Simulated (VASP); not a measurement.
Consider the following.

```xyz
2
Lattice="0.0000 2.3236 2.3236 2.3236 0.0000 2.3236 2.3236 2.3236 0.0000" Properties=species:S:1:pos:R:3 pbc="T T T"
Ta     0.0000     0.0000     0.0000
C      2.3236     2.3236     2.3236
```

These are vdW-DF2, VASP's PBE PAW potentials (set 64) (plane waves; VASP) values and carry that method's errors. Numerical set-up: 520 eV cut-off, 14×14×14 Γ-centred mesh, first-order Methfessel-Paxton smearing of 0.10 eV, potentials Ta_pv C.

Problem. The job: TaC (rock salt), 2 atoms, vdW-DF2, static run, 520 eV, 14×14×14 Γ-centred mesh. Roughly how much core time does it take on a busy server core?

Solution. About 20 core-seconds (one run on a shared machine, a rough figure). It had 104 irreducible k-points, 11 bands, up to 692 plane waves and 16 electronic steps.

The compound is TaC in the rock salt structure. This cell is one point of a volume scan, at 1.06 of the reference volume.
